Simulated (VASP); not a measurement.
# NiMoIrPdW (P-3m1) in VASP: single point with PBE

Aim: the single point of NiMoIrPdW with PBE.

Program: VASP 6.6.1. These are calculated values, not measurements. Logs are shortened: lines on timing, memory, paths and dates and some standing lists are left out, and cuts for length are marked.

### 1 The cell of the first run

Symmetry: P-3m1, No. 164, trigonal system. Conventional cell: a = 2.774 Å, b = 2.774 Å, c = 21.997 Å, α = 90.00°, β = 90.00°, γ = 120.00°. Ni (site symmetry 3m) has 3 Mo at 2.56 Å and 3 Pd at 2.65 Å and 6 Ni at 2.77 Å within 3.4 Å. Mo (site symmetry 3m) has 3 Ni at 2.56 Å and 3 Ir at 2.76 Å and 6 Mo at 2.77 Å within 3.4 Å. Within 3.5 Å of Pd (site symmetry 3m) lie 3 Ni at 2.65 Å and 9 Pd at 2.77 to 2.85 Å. Within 3.6 Å of Ir (site symmetry 3m) lie 3 W at 2.74 Å and 3 Mo at 2.76 Å and 6 Ir at 2.77 Å. Within 3.6 Å of W (site symmetry 3m) lie 3 Ir at 2.74 Å and 9 W at 2.77 to 2.95 Å.

### 2 Single point, PBE, collinear spin, ferromagnetic start

Input file INCAR:

```
PREC = Accurate
ENCUT = 520
EDIFF = 1E-6
ISMEAR = 0
SIGMA = 0.1
LREAL = False
LASPH = True
NELM = 150
ALGO = Normal
ISIF = 2
LWAVE = False
LCHARG = False
ISPIN = 2
MAGMOM = 2 2 1 1 1 1 1 1 0 0
LORBIT = 11
LMAXMIX = 4
GGA = PE
NBANDS = 72
```

Input file KPOINTS:

```
regular mesh
0
Gamma
  6 6 1
```

Input file POSCAR:

```
NiMoIrPdW
1.0
    2.7744508368      0.0000000000      0.0000000000
   -1.3872254184      2.4027449062      0.0000000000
    0.0000000000      0.0000000000     21.9974229224
Ni Mo Pd Ir W
2 2 2 2 2
Direct
    0.3333333333      0.6666666667      0.8503621921
    0.6666666667      0.3333333333      0.1496378079
    0.6666666667      0.3333333333      0.7595717885
    0.3333333333      0.6666666667      0.2404282115
    0.3333333333      0.6666666667      0.0536687864
    0.6666666667      0.3333333333      0.9463312136
    0.3333333333      0.6666666667      0.6574147332
    0.6666666667      0.3333333333      0.3425852668
    0.3333333333      0.6666666667      0.4437821250
    0.6666666667      0.3333333333      0.5562178750
```

Potentials or basis: VASP PAW PBE potentials, release 64 (Ni, Mo_sv, Pd, Ir, W_sv).

Run with:

```sh
> cat potpaw_PBE.64/Ni/POTCAR potpaw_PBE.64/Mo_sv/POTCAR potpaw_PBE.64/Pd/POTCAR potpaw_PBE.64/Ir/POTCAR potpaw_PBE.64/W_sv/POTCAR > POTCAR
> mpirun -np 1 vasp_std > vasp.out
```

OUTCAR:

```text
PREC = Accurate
   ENCUT = 520
   EDIFF = 1E-6
   ISMEAR = 0
   LREAL = False
   LASPH = True
   NELM = 150
   ISIF = 2
   ISPIN = 2
   LORBIT = 11
   GGA = PE

 ion  position               nearest neighbor table
   1  0.333  0.667  0.850-   3 2.56   3 2.56   3 2.56   6 2.65   6 2.65   6 2.65
   2  0.667  0.333  0.150-   4 2.56   4 2.56   4 2.56   5 2.65   5 2.65   5 2.65
   3  0.667  0.333  0.760-   1 2.56   1 2.56   1 2.56   7 2.76   7 2.76   7 2.76
   4  0.333  0.667  0.240-   2 2.56   2 2.56   2 2.56   8 2.76   8 2.76   8 2.76
   5  0.333  0.667  0.054-   2 2.65   2 2.65   2 2.65   6 2.85   6 2.85   6 2.85
   6  0.667  0.333  0.946-   1 2.65   1 2.65   1 2.65   5 2.85   5 2.85   5 2.85
   7  0.333  0.667  0.657-  10 2.74  10 2.74  10 2.74   3 2.76   3 2.76   3 2.76
   8  0.667  0.333  0.343-   9 2.74   9 2.74   9 2.74   4 2.76   4 2.76   4 2.76
   9  0.333  0.667  0.444-   8 2.74   8 2.74   8 2.74  10 2.95  10 2.95  10 2.95
  10  0.667  0.333  0.556-   7 2.74   7 2.74   7 2.74   9 2.95   9 2.95   9 2.95

  LATTYP: Found a hexagonal cell.
 ALAT       =     2.7744508368
 C/A-ratio  =     7.9285682884

  Lattice vectors:

 A1 = (   2.7744508368,   0.0000000000,   0.0000000000)
 A2 = (  -1.3872254184,   2.4027449062,   0.0000000000)
 A3 = (   0.0000000000,   0.0000000000,  21.9974229224)

Analysis of symmetry for initial positions (statically):
=====================================================================
 Subroutine PRICEL returns:
 Original cell was already a primitive cell.

 Routine SETGRP: Setting up the symmetry group for a
 hexagonal supercell.

 Subroutine GETGRP returns: Found 12 space group operations
 (whereof 12 operations were pure point group operations)
 out of a pool of 24 trial point group operations.

The static configuration has the point symmetry D_3d.

Analysis of symmetry for dynamics (positions and initial velocities):
=====================================================================
 Subroutine PRICEL returns:
 Original cell was already a primitive cell.

 Routine SETGRP: Setting up the symmetry group for a
 hexagonal supercell.

 Subroutine GETGRP returns: Found 12 space group operations
 (whereof 12 operations were pure point group operations)
 out of a pool of 24 trial point group operations.

The dynamic configuration has the point symmetry D_3d.

Analysis of structural, dynamic, and magnetic symmetry:
=====================================================================
 Subroutine PRICEL returns:
 Original cell was already a primitive cell.

 Routine SETGRP: Setting up the symmetry group for a
 hexagonal supercell.

 Subroutine GETGRP returns: Found 12 space group operations
 (whereof 12 operations were pure point group operations)
 out of a pool of 24 trial point group operations.

The overall configuration has the point symmetry D_3d.

 Subroutine INISYM returns: Found 12 space group operations
 (whereof 12 operations are pure point group operations),
 and found     1 'primitive' translations

----------------------------------------------------------------------------------------

                                     Primitive cell

  volume of cell :     146.6414

  direct lattice vectors                    reciprocal lattice vectors
     2.774450837  0.000000000  0.000000000     0.360431689  0.208095332  0.000000000
    -1.387225418  2.402744906  0.000000000     0.000000000  0.416190665  0.000000000
     0.000000000  0.000000000 21.997422922     0.000000000  0.000000000  0.045459871

  length of vectors
     2.774450837  2.774450837 21.997422922     0.416190665  0.416190665  0.045459871

  position of ions in fractional coordinates (direct lattice)
     0.333333333  0.666666667  0.850362192
     0.666666667  0.333333333  0.149637808
     0.666666667  0.333333333  0.759571788
     0.333333333  0.666666667  0.240428212
     0.333333333  0.666666667  0.053668786
     0.666666667  0.333333333  0.946331214
     0.333333333  0.666666667  0.657414733
     0.666666667  0.333333333  0.342585267
     0.333333333  0.666666667  0.443782125
     0.666666667  0.333333333  0.556217875

[... 58 lines left out ...]
   ISTART =      0    job   : 0-new  1-cont  2-samecut
   ICHARG =      2    charge: 1-file 2-atom 10-const
   ISPIN  =      2    spin polarized calculation?
   LNONCOLLINEAR =      F non collinear calculations
   LSORBIT =      F    spin-orbit coupling
   LASPH  =      T    aspherical Exc in radial PAW
   ENCUT  =  520.0 eV  38.22 Ry    6.18 a.u.   5.16  5.16 40.90*2*pi/ulx,y,z
   NELM   =    150;   NELMIN=  2; NELMDL= -5     # of ELM steps
   EDIFF  = 0.1E-05   stopping-criterion for ELM
   LREAL  =      F    real-space projection
   EDIFFG = 0.1E-04   stopping-criterion for IOM
   NSW    =      0    number of steps for IOM
   IBRION =     -1    ionic relax: 0-MD 1-quasi-New 2-CG
   NFREE  =      0    steps in history (QN), initial steepest desc. (CG)
   ISIF   =      2    stress and relaxation
   ISYM   =      2    0-nonsym 1-usesym 2-fastsym
   POTIM  = 0.5000    time-step for ionic-motion
   TEBEG  =    0.0;   TEEND  =   0.0 temperature during run
   PSTRESS=    0.0 pullay stress
   NELECT =     114.0000    total number of electrons
   NUPDOWN=      -1.0000    fix difference up-down
   EMIN   =  10.00;   EMAX   =-10.00  energy-range for DOS
   EFERMI =   0.00;   METHOD = LEGACY
   ISMEAR =     0;   SIGMA  =   0.10  broadening in eV -4-tet -1-fermi 0-gaus
   EFERMI_NEDOS =   21; number of points for ismear=-14 and -15
   IALGO  =     38    algorithm
   IMIX   =      4    mixing-type and parameters
     AMIX     =   0.40;   BMIX     =  1.00
     AMIX_MAG =   1.60;   BMIX_MAG =  1.00
  volume/ion in A,a.u.               =      14.66        98.96
  Fermi-wavevector in a.u.,A,eV,Ry     =   1.505304  2.844613 30.829996  2.265941
  Thomas-Fermi vector in A             =   2.616170
   LORBIT       =     11    0 simple, 1 ext, 2 COOP (PROOUT), +10 PAW based schemes
   GGA     = PE    functional components
   LHFCALC =     F    Hartree Fock is set to
   AEXX    =    0.0000 exact exchange contribution
   IVDW    =     0    specifies the selected vdW correction
   LEPSILON=     F    determine dielectric tensor
   LRPA    =     F    only Hartree local field effects (RPA)
 spin polarized calculation
 Gauss-broadening in eV      SIGMA  =   0.10
  energy-cutoff  :      520.00
  volume of cell :      146.64
 maximum number of plane-waves:      3964
 NGX is ok and might be reduce to    24
   NGX = 11   NGY = 11   NGZ = 81

 number of electron     114.0000003 magnetization       0.0202530

 number of electron     114.0000003 magnetization      -0.0003766

 Free energy of the ion-electron system (eV)
  ---------------------------------------------------
  ext. energy  EPLUGINS =         0.00000000
  ---------------------------------------------------
  free energy    TOTEN  =       -86.96980824 eV

  energy without entropy =      -86.92480608  energy(sigma->0) =      -86.94730716

 E-fermi :  10.1567     XC(G=0): -13.3090

 val. band max:       10.1258435706   @ k =   0.3333   0.0000   0.0000
 cond. band min:      10.1780050993   @ k =   0.5000  -0.0000   0.0000
 fundamental gap:      0.0521615287
 Fermi energy:        10.1566962628

 spin component 1

 k-point     1 :       0.0000    0.0000    0.0000
  band No.  band energies     occupation
      1     -63.6654      1.00000
      2     -63.6308      1.00000
      3     -50.8292      1.00000
      4     -50.8292      1.00000
      5     -28.1993      1.00000
      6     -27.7548      1.00000
[... 493 lines left out ...]
     68      15.3938      0.00000
     69      15.4594      0.00000
 Fermi energy:        10.1566962628

 spin component 2

 k-point     1 :       0.0000    0.0000    0.0000
  band No.  band energies     occupation
      1     -63.6654      1.00000
      2     -63.6308      1.00000
      3     -50.8291      1.00000
      4     -50.8291      1.00000
      5     -28.1993      1.00000
      6     -27.7549      1.00000
[... 493 lines left out ...]
     68      15.3938      0.00000
     69      15.4594      0.00000
 [bands above 69 left out]

------------------------ aborting loop because EDIFF is reached ----------------------------------------

  FORCE on cell =-STRESS in cart. coord.  units (eV):
  Direction    XX          YY          ZZ          XY          YZ          ZX
  --------------------------------------------------------------------------------------
  -------------------------------------------------------------------------------------
  Total        0.2886985      0.2886985      0.2779770     -0.0000000      0.0000000      0.0000000
  in kB        3.1542682      3.1542682      3.0371270     -0.0000000      0.0000000      0.0000000
  external PRESSURE =       3.1152211 kB  Pullay stress =       0.0000000 kB

 VOLUME and BASIS-vectors are now :
 -----------------------------------------------------------------------------
  energy-cutoff  :      520.00
  volume of cell :      146.64
      direct lattice vectors                 reciprocal lattice vectors
     2.774450837  0.000000000  0.000000000     0.360431689  0.208095332  0.000000000
    -1.387225418  2.402744906  0.000000000     0.000000000  0.416190665  0.000000000
     0.000000000  0.000000000 21.997422922     0.000000000  0.000000000  0.045459871

 POSITION                                       TOTAL-FORCE (eV/Angst)
 -----------------------------------------------------------------------------------
     -0.00000      1.60183     18.70578         0.000000      0.000000      0.027792
      1.38723      0.80091      3.29165        -0.000000     -0.000000     -0.027792
      1.38723      0.80091     16.70862        -0.000000      0.000000      0.001688
     -0.00000      1.60183      5.28880         0.000000     -0.000000     -0.001688
     -0.00000      1.60183      1.18057         0.000000      0.000000     -0.003631
      1.38723      0.80091     20.81685        -0.000000      0.000000      0.003631
     -0.00000      1.60183     14.46143        -0.000000      0.000000     -0.000533
      1.38723      0.80091      7.53599        -0.000000      0.000000      0.000533
     -0.00000      1.60183      9.76206         0.000000     -0.000000     -0.002004
      1.38723      0.80091     12.23536        -0.000000      0.000000      0.002004
 -----------------------------------------------------------------------------------
    total drift:                                0.000000     -0.000000      0.000000

  FREE ENERGIE OF THE ION-ELECTRON SYSTEM (eV)
  ---------------------------------------------------
  free  energy   TOTEN  =       -86.9698082365 eV

  energy  without entropy=      -86.9248060774  energy(sigma->0) =      -86.94730716

 total charge

# of ion       s       p       d       tot
------------------------------------------
    1        0.473   0.417   8.315   9.205
    2        0.473   0.417   8.315   9.205
    3        2.376   6.193   3.931  12.499
    4        2.376   6.193   3.931  12.499
    5        0.486   0.441   8.475   9.402
    6        0.486   0.441   8.475   9.402
    7        0.695   0.735   6.998   8.428
    8        0.695   0.735   6.998   8.428
    9        2.406   6.329   3.330  12.066
   10        2.406   6.329   3.330  12.066
--------------------------------------------------
tot         12.872  28.228  62.099 103.198

 magnetization (x)

# of ion       s       p       d       tot
------------------------------------------
    1        0.000   0.000  -0.000  -0.000
    2        0.000   0.000  -0.000  -0.000
    3        0.000   0.000   0.000   0.000
    4        0.000   0.000   0.000   0.000
    5       -0.000  -0.000  -0.000  -0.000
    6       -0.000  -0.000  -0.000  -0.000
    7        0.000  -0.000   0.000   0.000
    8        0.000  -0.000   0.000   0.000
    9       -0.000  -0.000  -0.000  -0.000
   10       -0.000  -0.000  -0.000  -0.000
--------------------------------------------------
tot         -0.000  -0.000  -0.000  -0.000
```

Run time: 15 min. Hardware: 1 thread of AMD EPYC 7R13, shared host; peak memory 0.43 GiB.

Results:

* Free energy: -86.9698 eV
* Pressure: 0.3 GPa
* Largest force: 0.028 eV/Å
* Band gap on the k mesh: zero (filled and empty bands overlap)
* Net moment: 0.00 μB per cell
* Valence electrons inside the program's atomic spheres: Ni 9.21; Mo 12.50; Pd 9.40; Ir 8.43; W 12.07

Forces in eV/Å, atoms in the order of the input:
```
Ni   0.000  0.000  0.028
Ni   0.000  0.000 -0.028
Mo   0.000  0.000  0.002
Mo   0.000  0.000 -0.002
Pd   0.000  0.000 -0.004
Pd   0.000  0.000  0.004
Ir   0.000  0.000 -0.001
Ir   0.000  0.000  0.001
W    0.000  0.000 -0.002
W    0.000  0.000  0.002
```

Caveat: the k points lie up to 0.44 Å⁻¹ apart; the starting moments collapsed, and a magnetic state may lie lower; spin-orbit coupling is left out, which moves the levels of the heavy elements.
